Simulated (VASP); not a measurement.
Calculation: LDA (Ceperley-Alder, Perdew-Zunger), VASP's LDA PAW potentials (set 64) (plane waves; VASP).

Input for VASP

### KPOINTS
```
Automatic mesh
0
Gamma
7 7 7
0 0 0
```

### INCAR
```
ALGO  =  Normal
EDIFF  =  1E-6
EDIFFG  =  -0.02
ENCUT  =  500
IBRION  =  2
ISIF  =  3
ISMEAR  =  0
LASPH  =  .TRUE.
LCHARG  =  .FALSE.
LMAXMIX  =  4
LREAL  =  .FALSE.
LWAVE  =  .FALSE.
NELM  =  100
NSW  =  40
PREC  =  Accurate
PSTRESS  =  100
SIGMA  =  0.05
SYSTEM  =  TlBr
```

**POSCAR**
```
TlBr
1.0
  3.6108496791   0.0000000000   0.0000000000
  0.0000000000   3.6108496791   0.0000000000
  0.0000000000   0.0000000000   3.6108496791
Tl Br
1 1
Cartesian
  0.0000000000   0.0000000000   0.0000000000
  1.8054248396   1.8054248396   1.8054248396
```

POTCAR, in this order: Tl_d Br (LDA.64 set). Program: vasp_std.

Output

OSZICAR:
```
       N       E                     dE             d eps       ncg     rms          rms(c)
DAV:   1     0.923275551641E+02    0.92328E+02   -0.10309E+04   600   0.126E+03
DAV:   2    -0.355128865973E+01   -0.95879E+02   -0.93607E+02   710   0.257E+02
DAV:   3    -0.641934816627E+01   -0.28681E+01   -0.28654E+01   632   0.403E+01
DAV:   4    -0.643316527409E+01   -0.13817E-01   -0.13817E-01   638   0.331E+00
DAV:   5    -0.643328406504E+01   -0.11879E-03   -0.11879E-03   632   0.298E-01    0.622E+00
DAV:   6    -0.631853408300E+01    0.11475E+00   -0.20875E-01   596   0.325E+00    0.388E+00
DAV:   7    -0.630775680287E+01    0.10777E-01   -0.79104E-02   626   0.175E+00    0.120E+00
DAV:   8    -0.630636282431E+01    0.13940E-02   -0.11832E-02   572   0.849E-01    0.850E-02
DAV:   9    -0.630630941559E+01    0.53409E-04   -0.55323E-04   650   0.205E-01    0.387E-02
DAV:  10    -0.630631654311E+01   -0.71275E-05   -0.10307E-04   584   0.752E-02    0.140E-02
DAV:  11    -0.630631202561E+01    0.45175E-05   -0.34093E-05   598   0.467E-02    0.519E-03
DAV:  12    -0.630631200699E+01    0.18619E-07   -0.17702E-06   452   0.111E-02
   1 F= -.33678665E+01 E0= -.33678665E+01  d E =-.336787E+01
```

OUTCAR:
```
------------------------ aborting loop because EDIFF is reached ----------------------------------------
  FORCE on cell =-STRESS in cart. coord.  units (eV):
  Direction    XX          YY          ZZ          XY          YZ          ZX
  --------------------------------------------------------------------------------------
  Total        2.9360749      2.9360749      2.9360749     -0.0000000      0.0000000      0.0000000
  in kB       99.9193247     99.9193247     99.9193247     -0.0000000      0.0000000      0.0000000
  external PRESSURE =      -0.0806753 kB  Pullay stress =     100.0000000 kB
  volume of cell :       47.08
      direct lattice vectors                 reciprocal lattice vectors
     3.610849679  0.000000000  0.000000000     0.276943127  0.000000000  0.000000000
     0.000000000  3.610849679  0.000000000     0.000000000  0.276943127  0.000000000
     0.000000000  0.000000000  3.610849679     0.000000000  0.000000000  0.276943127
  FREE ENERGIE OF THE ION-ELECTRON SYSTEM (eV)
  ---------------------------------------------------
  free  energy   TOTEN  =        -6.3063120070 eV

  energy  without entropy=       -6.3063120070  energy(sigma->0) =       -6.30631201
  enthalpy is  TOTEN    =        -3.3678664775 eV   P V=        2.9384455295

 reached required accuracy - stopping structural energy minimisation
```
(Selected blocks of OUTCAR.)

### OUTCAR
```
 val. band max:        5.6268198641   @ k =   0.4286   0.0000   0.0000

 cond. band min:       6.8331904159   @ k =   0.4286   0.4286   0.4286


 Fermi energy:         5.8873878062

 k-point     1 :       0.0000    0.0000    0.0000
  band No.  band energies     occupation
      1      -9.9267      2.00000
      2      -5.0834      2.00000
      3      -5.0834      2.00000
      4      -4.6690      2.00000
      5      -4.6690      2.00000
      6      -4.6690      2.00000
      7       0.4497      2.00000
      8       3.1897      2.00000
      9       3.1897      2.00000
     10       3.1897      2.00000
     11      11.8799      0.00000
     12      11.8799      0.00000
     13      14.1737      0.00000
     14      14.1737      0.00000

 k-point     2 :       0.1429    0.0000    0.0000
  band No.  band energies     occupation
      1      -9.8263      2.00000
      2      -5.0767      2.00000
      3      -5.0308      2.00000
      4      -4.7042      2.00000
      5      -4.7042      2.00000
      6      -4.6660      2.00000
      7      -0.1192      2.00000
      8       3.3520      2.00000
      9       3.3520      2.00000
     10       3.5929      2.00000
     11      11.5359      0.00000
     12      11.9685      0.00000
     13      13.5507      0.00000
     14      13.5507      0.00000

 k-point     3 :       0.2857    0.0000    0.0000
  band No.  band energies     occupation
      1      -9.5802      2.00000
      2      -5.0617      2.00000
      3      -4.9287      2.00000
      4      -4.7811      2.00000
      5      -4.7811      2.00000
      6      -4.6594      2.00000
      7      -1.1043      2.00000
      8       3.7487      2.00000
      9       3.7487      2.00000
     10       4.4474      2.00000
     11       9.5404      0.00000
     12      12.2032      0.00000
     13      12.3071      0.00000
     14      12.3071      0.00000

 k-point     4 :       0.4286    0.0000    0.0000
  band No.  band energies     occupation
...
```

Unless said otherwise, spin-orbit coupling is left out, though it shifts the bands of the heavy elements here.

The compound is TlBr in the CsCl type structure. It was relaxed first under an external pressure of 10 GPa.
